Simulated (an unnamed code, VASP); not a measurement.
# Cross-check of Ti (linear Ti chain) between VASP and the unnamed code, part 2 of 2

Wanted: the spread between two codes on one cell, functional and k mesh. The structure shown is the end of the unnamed-code relaxation below.

VASP 6.6.1 and the unnamed code.

So far: The starting structure; the unnamed code: relaxation, RPBE.

In doubt: too few empty bands were carried (step 5), so the values of those runs are not to be relied on.

### 3. VASP: single point, RPBE

Level of this step: RPBE, zero-moment start; plane waves and PAW (Ti_sv) (VASP).

The same cell, functional, mesh and smearing now go to VASP, with its own data sets.

Lines of VASP's logs that name or quote its potential files are left out.

Input file INCAR:

```
SYSTEM = Ti
PREC = Accurate
ENCUT = 500
EDIFF = 1E-06
NELM = 200
ISMEAR = -1
SIGMA = 0.05
LREAL = .FALSE.
ALGO = Normal
GGA = RP
NBANDS = 19
ISPIN = 2
MAGMOM = -0 0
LASPH = .TRUE.
LMAXMIX = 4
LORBIT = 11
LWAVE = .FALSE.
LCHARG = .FALSE.
ISIF = 2
GGA_COMPAT = .FALSE.
KPAR = 2
```

Input file POSCAR:

```
Ti
1.0
    7.5000000000      0.0000000000      0.0000000000
    0.0000000000      7.5000000000      0.0000000000
    0.0000000000      0.0000000000      4.5669318007
Ti
2
Direct
    0.5000000000      0.5000000000      0.0000000000
    0.5000000000      0.5000000000      0.5000000000
```

Input file KPOINTS:

```
Automatic mesh
0
Gamma
1 1 14
0 0 0
```

PAW data sets: Ti_sv (PBE family, release 64).

Started as:

```
> mpirun -np 2 vasp_std
```

Numbers of over 12 decimals in the logs are rounded to 6 here.

The program printed:

```text
[banner, memory and clock lines left out]
running    2 mpi-ranks, on    1 nodes
 distrk:  each k-point on    1 cores,    2 groups
 distr:  one band on    1 cores,    1 groups

 POSCAR found type information on POSCAR Ti
 POSCAR found :  1 types and       2 ions
|                                                                             |
|               ----> ADVICE to this user running VASP <----                  |
|                                                                             |
|     You enforced a specific xc type in the INCAR file but a different       |
|     [... a line on the potential file left out ...]
|     I HOPE YOU KNOW WHAT YOU ARE DOING!                                     |
|                                                                             |

 LDA part: xc-table for (Slater+PW92), standard interpolation
 POSCAR, INCAR and KPOINTS ok, starting setup
 FFT: planning ... GRIDC
 FFT: planning ... GRID_SOFT
 FFT: planning ... GRID
 WAVECAR not read
 entering main loop
       N       E                     dE             d eps       ncg     rms          rms(c)
DAV:   1     0.183096737542E+03    0.18310E+03   -0.12220E+04   808   0.981E+02
DAV:   2     0.199514224675E+02   -0.16315E+03   -0.16059E+03   752   0.298E+02
DAV:   3    -0.534575974721E+01   -0.25297E+02   -0.24406E+02  1175   0.899E+01
DAV:   4    -0.880954655487E+01   -0.34638E+01   -0.33757E+01   836   0.295E+01
DAV:   5    -0.908478031024E+01   -0.27523E+00   -0.27481E+00   961   0.678E+00    0.924E+00
DAV:   6    -0.820939608734E+01    0.87538E+00   -0.52326E-01   699   0.929E+00    0.464E+00
DAV:   7    -0.809072503003E+01    0.11867E+00   -0.64265E-01   836   0.859E+00    0.133E+00
DAV:   8    -0.806932872435E+01    0.21396E-01   -0.77122E-02   784   0.249E+00    0.765E-01
DAV:   9    -0.807847526447E+01   -0.91465E-02   -0.28939E-02   834   0.170E+00    0.473E-01
DAV:  10    -0.807465696029E+01    0.38183E-02   -0.52020E-03   846   0.551E-01    0.227E-01
DAV:  11    -0.807407887337E+01    0.57809E-03   -0.32249E-03   892   0.418E-01    0.905E-02
DAV:  12    -0.807440856823E+01   -0.32969E-03   -0.38936E-04   847   0.157E-01    0.827E-02
DAV:  13    -0.807485618951E+01   -0.44762E-03   -0.70297E-04   763   0.157E-01    0.986E-02
DAV:  14    -0.807477374183E+01    0.82448E-04   -0.92495E-05   672   0.657E-02    0.885E-02
[...]
DAV:  21    -0.807484011032E+01    0.69786E-04   -0.30888E-03   480   0.270E-01    0.437E-03
DAV:  22    -0.807463181464E+01    0.20830E-03   -0.16340E-03   480   0.198E-01    0.311E-03
DAV:  23    -0.807456712122E+01    0.64693E-04   -0.38843E-04   480   0.988E-02    0.238E-03
DAV:  24    -0.807455891818E+01    0.82030E-05   -0.87146E-05   510   0.496E-02    0.147E-03
DAV:  25    -0.807455538539E+01    0.35328E-05   -0.35002E-05   492   0.335E-02    0.565E-04
DAV:  26    -0.807455643343E+01   -0.10480E-05   -0.25276E-05   498   0.285E-02    0.361E-04
DAV:  27    -0.807455353576E+01    0.28977E-05   -0.13506E-05   501   0.210E-02    0.294E-04
DAV:  28    -0.807455326280E+01    0.27296E-06   -0.20065E-06   510   0.840E-03
   1 F= -.80745533E+01 E0= -.80432035E+01  d E =-.626996E-01  mag=     0.0000
```

Parts of OUTCAR (step 3):

```text
ion  position               nearest neighbor table
   1  0.500  0.500  0.000-   2 2.28   2 2.28
   2  0.500  0.500  0.500-   1 2.28   1 2.28

  LATTYP: Found a simple tetragonal cell.
 ALAT       =     7.5000000000
 C/A-ratio  =     0.6089242401

 Subroutine GETGRP returns: Found 16 space group operations
 (whereof 16 operations were pure point group operations)

The static configuration has the point symmetry D_4h.

 Found      8 irreducible k-points:

   k-points           NKPTS =      8   k-points in BZ     NKDIM =      8   number of bands    NBANDS=     19

   dimension x,y,z NGX =    56 NGY =   56 NGZ =   36
   dimension x,y,z NGXF=   112 NGYF=  112 NGZF=   72

   ENCUT  =  500.0 eV  36.75 Ry    6.06 a.u.  13.67 13.67  8.33*2*pi/ulx,y,z

   NELECT =      24.0000    total number of electrons

 k-points in reciprocal lattice and weights: Automatic mesh
   0.00000000  0.00000000  0.00000000       0.071
   0.00000000  0.00000000  0.07142857       0.143
   0.00000000  0.00000000  0.14285714       0.143
   0.00000000  0.00000000  0.21428571       0.143
   0.00000000  0.00000000  0.28571429       0.143
   0.00000000  0.00000000  0.35714286       0.143
   0.00000000  0.00000000  0.42857143       0.143
   0.00000000  0.00000000  0.50000000       0.071

 average (electrostatic) potential at core
       1 -82.5822       2 -82.5822

 E-fermi :  -1.6646

 spin component 1
 k-point     1 :       0.0000    0.0000    0.0000
  band No.  band energies     occupation
    ...
      9      -4.2682      1.00000
     10      -3.0560      1.00000
     11      -3.0560      1.00000
     12      -2.7087      1.00000
     13      -1.7646      0.88096
     14      -1.6426      0.39185
     15      -0.4502      0.00000
     16      -0.4502      0.00000
     17      -0.0649      0.00000
     18      -0.0006      0.00000
    ...

 k-point     2 :       0.0000    0.0000    0.0714
  band No.  band energies     occupation
    ...
      9      -4.2013      1.00000
     10      -3.0202      1.00000
     11      -3.0202      1.00000
     12      -2.6625      1.00000
     13      -1.7457      0.83507
     14      -1.6245      0.30954
     15      -0.4562      0.00000
     16      -0.4562      0.00000
     17      -0.0889      0.00000
     18      -0.0241      0.00000
    ...

 k-point     3 :       0.0000    0.0000    0.1429
  band No.  band energies     occupation
    ...
      9      -4.0063      1.00000
     10      -2.9140      1.00000
     11      -2.9140      1.00000
     12      -2.5214      1.00000
     13      -1.6894      0.62161
     14      -1.5706      0.13255
     15      -0.4831      0.00000
     16      -0.4831      0.00000
     17      -0.1592      0.00000
     18      -0.0928      0.00000
    ...

 k-point     4 :       0.0000    0.0000    0.2143
  band No.  band energies     occupation
    ...
      8     -33.5085      1.00000
      9      -3.7004      1.00000
     10      -2.7411      1.00000
     11      -2.7411      1.00000
     12      -2.2787      1.00000
     13      -1.5978      0.20816
     14      -1.4830      0.02578
     15      -0.5548      0.00000
     16      -0.5548      0.00000
     17      -0.2710      0.00000
    ...

 k-point     5 :       0.0000    0.0000    0.2857
  band No.  band energies     occupation
    ...
      8     -33.7177      1.00000
      9      -3.3106      1.00000
     10      -2.5078      1.00000
     11      -2.5078      1.00000
     12      -1.9243      0.99448
     13      -1.4741      0.02168
     14      -1.3645      0.00247
     15      -0.6993      0.00000
     16      -0.6993      0.00000
     17      -0.4170      0.00000
    ...

 k-point     6 :       0.0000    0.0000    0.3571
  band No.  band energies     occupation
    ...
      7     -34.9880      1.00000
      8     -33.9637      1.00000
      9      -2.8665      1.00000
     10      -2.2235      0.99999
     11      -2.2235      0.99999
     12      -1.4512      0.01384
     13      -1.3231      0.00108
     14      -1.2197      0.00014
     15      -0.9283      0.00000
     16      -0.9283      0.00000
    ...

  Total       -0.6401970     -0.6401970      0.1036921     -0.0000000      0.0000000      0.0000000
  in kB       -3.9927967     -3.9927967      0.6467097     -0.0000000      0.0000000      0.0000000
  external PRESSURE =      -2.4462945 kB  Pullay stress =       0.0000000 kB

  energy-cutoff  :      500.00
  volume of cell :      256.89
      direct lattice vectors                 reciprocal lattice vectors
     7.500000000  0.000000000  0.000000000     0.133333333  0.000000000  0.000000000
     0.000000000  7.500000000  0.000000000     0.000000000  0.133333333  0.000000000
     0.000000000  0.000000000  4.566931801     0.000000000  0.000000000  0.218965389

 POSITION                                       TOTAL-FORCE (eV/Angst)
 -----------------------------------------------------------------------------------
      3.75000      3.75000      0.00000         0.000000      0.000000      0.000000
      3.75000      3.75000      2.28347        -0.000000     -0.000000     -0.000000
 -----------------------------------------------------------------------------------
    total drift:                                0.000000      0.000000      0.000000

  FREE ENERGIE OF THE ION-ELECTRON SYSTEM (eV)
  ---------------------------------------------------
  free  energy   TOTEN  =        -8.0745532628 eV

  energy  without entropy=       -8.0118536400  energy(sigma->0) =       -8.04320345

 total charge
# of ion       s       p       d       tot
------------------------------------------
    1        2.252   5.971   2.212  10.435
    2        2.252   5.971   2.212  10.435
--------------------------------------------------
tot          4.504  11.941   4.423  20.869

 magnetization (x)
# of ion       s       p       d       tot
------------------------------------------
    1       -0.000   0.000   0.000   0.000
    2       -0.000   0.000   0.000   0.000
--------------------------------------------------
tot         -0.000   0.000   0.000   0.000

[... 6 further parts left out ...]
```

### 4. Side by side

Known differences besides the potentials themselves: the cutoff is 420 eV in the unnamed code and 500 eV in VASP; the unnamed code makes its cores anew for this functional, VASP keeps those of its PBE data sets; the unnamed code's pressure holds a Pulay correction, VASP's none. Total energies have different zeros and are not compared.

The two programs side by side:

```tsv
quantity	unnamed code	VASP	difference
pressure (GPa)	-0.25	-0.24	0.00
```

### 5. The unnamed code: relaxation, LDA

This run makes the geometry at which the two programs are then compared. The cell compared in this pair holds 238.21 Å³, against 256.89 Å³ for the pair before.

The structure compared here is the end of the unnamed-code relaxation.

Input file input.yaml:

```yaml
crystal:
  lattice:
    - [7.5, 0.0, 0.0]
    - [0.0, 7.5, 0.0]
    - [0.0, 0.0, 6.08]
  atoms:
    - { symbol: Ti, position: [0.5, 0.5, 0.0], spin: 2.0 }
    - { symbol: Ti, position: [0.5, 0.5, 0.5], spin: -2.0 }
magnetization:
  spin_polarized: true
kpoints:
  mp_grid: { grid: [1, 1, 14] }
scf:
  occupations: { method: fermi_dirac, width: 0.05 }
hamiltonian:
  xc: lda
relax:
  cell: { fix: [a, b, alpha, beta, gamma] }
  max_steps: 60
```

Started as:

```
> dft run input.yaml --threads 4 --pin off --max-ram 8192MiB --backend cpu --events-out ev --progress --plain --runs-dir out
```

The program printed:

```text
[...]
Crystal: 2 atoms, lattice volume = 342.000 Å³
Basis set: ecut = 420 eV, 6669 PW (Γ)
Bands: 18, of which v1, the nominal top of the filled ones, is band 12 counted from 1 (11 counted from 0)
Symmetry: 16 space group operations
[...]
k-points: 8 of 14
[...]
Starting moments: Σ|m| = 4 μB on 2 of 2 sites
[...]
0.000000      -0.440759       0.000000
        0.000000       0.000000       0.002647
  P = ⅓ Tr σ = -0.2930 GPa (-2.930 kbar)
--- Relaxed structure (12 steps of the walk, 12 accepted, 2 SCFs on fresh bases) ---
[...]
cell:  # Å, volume = 238.2074 Å³
    - [7.5, 0.0, 0.0]
    - [0.0, 7.5, 0.0]
    - [0.0, 0.0, 4.234797]
  atoms:
    - { symbol: Ti, position: [0.5, 0.5, 0.0] }
    - { symbol: Ti, position: [0.5, 0.5, 0.5] }
[key lines of the parts left out:]
SCF converged after 6 iterations
Magnetization: 0.0000 μB (12.0000 up, 12.0000 down)
Free energy (F): -4892.997254 eV
Fermi energy:    -1.207435 eV
```

It took 23 s on 4 threads of Arm Neoverse V2, shared host.

### 6. VASP: single point, LDA

The same cell, functional (in two slightly different forms), mesh and smearing now go to VASP, with its own data sets.

INCAR, as its differences from that of step 3:

```diff
@@ -9,6 +9,6 @@
 ALGO = Normal
-GGA = RP
+GGA = CA
 NBANDS = 19
 ISPIN = 2
-MAGMOM = -0 0
+MAGMOM = 0 -0
 LASPH = .TRUE.
```

POSCAR, as its differences from that of step 3:

```diff
@@ -4,3 +4,3 @@
     0.0000000000      7.5000000000      0.0000000000
-    0.0000000000      0.0000000000      4.5669318007
+    0.0000000000      0.0000000000      4.2347973576
 Ti
```

KPOINTS is that of step 3.

PAW data sets: Ti_sv (LDA family, release 64).

Started as:

```
> mpirun -np 2 vasp_std
```

The program printed:

```text
[banner, memory and clock lines left out]
running    2 mpi-ranks, on    1 nodes
[...]
LDA part: xc-table for (Slater(with rela. corr.)+CA(PZ))
 , standard interpolation
 POSCAR, INCAR and KPOINTS ok, starting setup
[...]
entering main loop
       N       E                     dE             d eps       ncg     rms          rms(c)
DAV:   1     0.188642950757E+03    0.18864E+03   -0.12470E+04   808   0.100E+03
DAV:   2     0.164742850346E+02   -0.17217E+03   -0.16896E+03   736   0.303E+02
DAV:   3    -0.742052402080E+01   -0.23895E+02   -0.23323E+02  1165   0.901E+01
DAV:   4    -0.105095867709E+02   -0.30891E+01   -0.28391E+01   803   0.290E+01
[...]
DAV:  18    -0.947047464346E+01    0.10005E-05   -0.31404E-06   691   0.130E-02    0.605E-03
DAV:  19    -0.947047718484E+01   -0.25414E-05   -0.60721E-06   676   0.207E-02    0.261E-03
DAV:  20    -0.947047720317E+01   -0.18324E-07   -0.32574E-07   361   0.510E-03
   1 F= -.94704772E+01 E0= -.94400720E+01  d E =-.608103E-01  mag=     0.0002
```

OUTCAR, selected parts (step 6):

```text
  Total       -0.6780492     -0.6780492      0.5297750      0.0000000      0.0000000      0.0000000
  in kB       -4.5605441     -4.5605441      3.5632548      0.0000000      0.0000000      0.0000000
  external PRESSURE =      -1.8526111 kB  Pullay stress =       0.0000000 kB

 POSITION                                       TOTAL-FORCE (eV/Angst)
 -----------------------------------------------------------------------------------
      3.75000      3.75000      0.00000         0.000000      0.000000      0.000000
      3.75000      3.75000      2.11740         0.000000      0.000000      0.000000
 -----------------------------------------------------------------------------------
    total drift:                                0.000000      0.000000      0.000000

  FREE ENERGIE OF THE ION-ELECTRON SYSTEM (eV)
  ---------------------------------------------------
  free  energy   TOTEN  =        -9.4704772032 eV

  energy  without entropy=       -9.4096668627  energy(sigma->0) =       -9.44007203

 magnetization (x)
# of ion       s       p       d       tot
------------------------------------------
    1       -0.000  -0.000  -0.000  -0.000
    2       -0.000  -0.000  -0.000  -0.000
--------------------------------------------------
tot         -0.000  -0.000  -0.000  -0.000

[... 1 part as in an earlier step ...]

[... 2 further parts left out ...]
[key lines of the parts left out:]
E-fermi :  -1.9423
```

### 7. Comparison

What differs besides the data sets and the points named for the pairs above, as far as they apply: the two LDA forms differ slightly; VASP's log shows a relativistic correction to its local exchange, the unnamed code's none. Total energies have different zeros and are not compared.

Both answers:

```tsv
quantity	unnamed code	VASP	difference
pressure (GPa)	-0.29	-0.19	-0.11
```

### 8. The unnamed code: relaxation, r2SCAN

This run makes the geometry at which the two programs are then compared. The cell compared in this pair holds 318.80 Å³, against 238.21 Å³ for the pair before.

The structure compared here is the end of the unnamed-code relaxation.

input.yaml, as its differences from that of step 5:

```diff
@@ -15,3 +15,3 @@
 hamiltonian:
-  xc: lda
+  xc: r2scan
 relax:
```

Started as:

```
> dft run input.yaml --threads 4 --pin off --max-ram 8192MiB --backend cpu --events-out ev --progress --plain --runs-dir out
```

The program printed:

```text
[...]
Crystal: 2 atoms, lattice volume = 342.000 Å³
Basis set: ecut = 500 eV, 8719 PW (Γ), exchange–correlation on 240×240×180 points (64 copies of the dense FFT grid, shifted against one another)
Bands: 18, of which v1, the nominal top of the filled ones, is band 12 counted from 1 (11 counted from 0)
Symmetry: 16 space group operations
[...]
0.000000      -0.301593       0.000000
        0.000000       0.000000       0.009541
  P = ⅓ Tr σ = -0.1979 GPa (-1.979 kbar)
--- Relaxed structure (4 steps of the walk, 4 accepted, 1 SCFs on fresh bases) ---
[...]
cell:  # Å, volume = 318.8044 Å³
    - [7.5, 0.0, 0.0]
    - [0.0, 7.5, 0.0]
    - [0.0, 0.0, 5.667634]
  atoms:
    - { symbol: Ti, position: [0.5, 0.5, 0.0] }
    - { symbol: Ti, position: [0.5, 0.5, 0.500000] }
[key lines of the parts left out:]
SCF converged after 14 iterations
Magnetization: 0.0000 μB (12.0000 up, 12.0000 down)
Free energy (F): -5001.259271 eV
Fermi energy:    -1.241193 eV
```

It took 37 s on 4 threads of Arm Neoverse V2, shared host.

### 9. VASP: single point, r2SCAN

The same cell, functional, mesh and smearing now go to VASP, with its own data sets.

Input file INCAR:

```
SYSTEM = Ti
PREC = Accurate
ENCUT = 550
EDIFF = 1E-06
NELM = 200
ISMEAR = -1
SIGMA = 0.05
LREAL = .FALSE.
ALGO = Normal
METAGGA = R2SCAN
LASPH = .TRUE.
NBANDS = 19
ISPIN = 2
MAGMOM = 1.95 -1.95
LMAXMIX = 4
LORBIT = 11
LWAVE = .FALSE.
LCHARG = .FALSE.
ISIF = 2
GGA_COMPAT = .FALSE.
LMIXTAU = .TRUE.
KPAR = 2
```

POSCAR, as its differences from that of step 6:

```diff
@@ -4,3 +4,3 @@
     0.0000000000      7.5000000000      0.0000000000
-    0.0000000000      0.0000000000      4.2347973576
+    0.0000000000      0.0000000000      5.6676339103
 Ti
```

KPOINTS is that of step 6.

Potentials, in the order of the species: Ti_sv (PBE family, release 64).

Started as:

```
> mpirun -np 2 vasp_std
```

The program printed:

```text
[banner, memory and clock lines left out]
running    2 mpi-ranks, on    1 nodes
[...]
[... a notice as in an earlier step ...]

 LDA part: xc-table for (None), standard interpolation
 POSCAR, INCAR and KPOINTS ok, starting setup
[...]
entering main loop
       N       E                     dE             d eps       ncg     rms          rms(c)
DAV:   1     0.166837123655E+03    0.16684E+03   -0.12250E+04   816   0.101E+03
DAV:   2     0.745020232793E+01   -0.15939E+03   -0.15715E+03   757   0.298E+02
DAV:   3    -0.203082303054E+02   -0.27758E+02   -0.27102E+02  1196   0.906E+01
DAV:   4    -0.243217298727E+02   -0.40135E+01   -0.39590E+01   840   0.301E+01
[...]
DAV:  42    -0.180354401222E+02   -0.71068E-04   -0.19883E-05   501   0.352E-02    0.307E-03
DAV:  43    -0.180354495159E+02   -0.93936E-05   -0.47981E-06   581   0.165E-02    0.580E-03
DAV:  44    -0.180354499205E+02   -0.40464E-06   -0.24669E-06   534   0.126E-02
   1 F= -.18035450E+02 E0= -.17969163E+02  d E =-.132574E+00  mag=     0.0000
```

From OUTCAR (step 9):

```text
  Total       -0.6356237     -0.6356237      0.0810837      0.0000000      0.0000000     -0.0000000
  in kB       -3.1943782     -3.1943782      0.4074927      0.0000000      0.0000000     -0.0000000
  external PRESSURE =      -1.9937546 kB  Pullay stress =       0.0000000 kB

 POSITION                                       TOTAL-FORCE (eV/Angst)
 -----------------------------------------------------------------------------------
      3.75000      3.75000      0.00000         0.000000      0.000000      0.000000
      3.75000      3.75000      2.83382         0.000000      0.000000     -0.000000
 -----------------------------------------------------------------------------------
    total drift:                                0.000000      0.000000     -0.000000

  FREE ENERGIE OF THE ION-ELECTRON SYSTEM (eV)
  ---------------------------------------------------
  free  energy   TOTEN  =       -18.0354499205 eV

  energy  without entropy=      -17.9028762608  energy(sigma->0) =      -17.96916309

 magnetization (x)
# of ion       s       p       d       tot
------------------------------------------
    1        0.066  -0.003   1.733   1.796
    2       -0.066   0.003  -1.733  -1.796
--------------------------------------------------
tot          0.000   0.000   0.000   0.000

[... 1 part as in an earlier step ...]

[... 2 further parts left out ...]
[key lines of the parts left out:]
E-fermi :  -1.4976
```

SCAN-type functionals tend to overstate the moments of itinerant magnets.

### 10. Differences

What differs besides the data sets and the points named for the pairs above, as far as they apply: VASP starts from the moments at which the unnamed code ended; VASP keeps PBE cores, the unnamed code makes them for the functional; the cutoff is 500 eV in the unnamed code and 550 eV in VASP; site moments are counted in spheres of each program's own size; in our runs with r2SCAN, forces from VASP's data set Ti_sv part from the unnamed code's all-electron ones, so neither program is the reference here. Total energies have different zeros and are not compared.

Both answers:

```tsv
quantity	unnamed code	VASP	difference
pressure (GPa)	-0.20	-0.20	0.00
moment on Ti1 (μB)	1.95	1.80	+0.15
moment on Ti2 (μB)	-1.95	-1.80	-0.15
```

### 11. Summary of results

| Quantity | Value |
| --- | --- |
| difference in pressure (single point, RPBE) | -0.0036 GPa |
| difference in pressure (single point, LDA) | -0.11 GPa |
| difference in moment on Ti1 (single point, r2SCAN) | 0.15 μB |

**Reading.** The difference in pressure is -0.11 GPa (single point, LDA), within the 1 GPa picked in this series as the mark of a large difference. Such differences can come from data sets, numerical settings and the points named under the comparisons, not from the functional's error against experiment.

[Lines on the potential files, build, host, timing and source positions are cut from VASP's logs without a mark.]

[Logs are printed without paths, hosts, clocks, repeated set-up lines and the standing remarks that a program may print on its own settings, such as how far it seeks lower states.]

[Hosts, paths, dates, database ids (printed as entryN), source tags and the programs' standing remarks are cut or masked in the printed files.]

[VASP runs that did not converge can be left out without a line of their own.]
